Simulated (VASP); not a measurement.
SrCl$_{2}$ (fluorite): the cohesive energy from VASP (plane waves, PAW) at several levels of theory. Atoms are spin-polarised in a large box without symmetry, with the spin fixed by Hund's rule, and may not be in the lowest state of each functional; no zero-point energy is added.

```tsv
level	cohesive energy (eV/atom)	error against measurement
LDA	4.56	+6.6 %
PBE	4.01	-6.4 %
PBEsol	4.27	-0.1 %
```

Measured: 4.28 eV/atom at 0 K (as given by CRC Handbook of Chemistry and Physics, Standard Thermodynamic Properties of Chemical Substances; atomisation enthalpy at 298 K (4.270) less the gas atoms' H298-H0 (0.065; 5/2 kT for Sr), plus the solid's thermal (0.056) and zero-point (0.024) energy from a Debye model with theta = 248 K fitted to S(298) = 114.9 J/(mol K); atoms in their measured spin-orbit ground levels; the uncertainty is an estimate of this correction alone).

The cell of the LDA run:

```cif
data_Cl2Sr
_chemical_formula_sum 'Sr1 Cl2'
_space_group_name_H-M_alt 'P 1'
_space_group_IT_number 1
_cell_length_a 4.81683
_cell_length_b 4.81683
_cell_length_c 4.81683
_cell_angle_alpha 60.000
_cell_angle_beta 60.000
_cell_angle_gamma 60.000
loop_
_space_group_symop_operation_xyz
  'x, y, z'
loop_
_atom_site_label
_atom_site_type_symbol
_atom_site_fract_x
_atom_site_fract_y
_atom_site_fract_z
_atom_site_occupancy
Sr1 Sr 0.00000 0.00000 0.00000 1
Cl1 Cl 0.25000 0.25000 0.25000 1
Cl2 Cl 0.75000 0.75000 0.75000 1
```

Only levels that ran to the end are used. Left out are those held back, those with too coarse a band path, GW runs whose mesh misses a band edge, hybrids' fits of cells that aren't cubic and levels without matching references; a question may draw on a part of the rest.
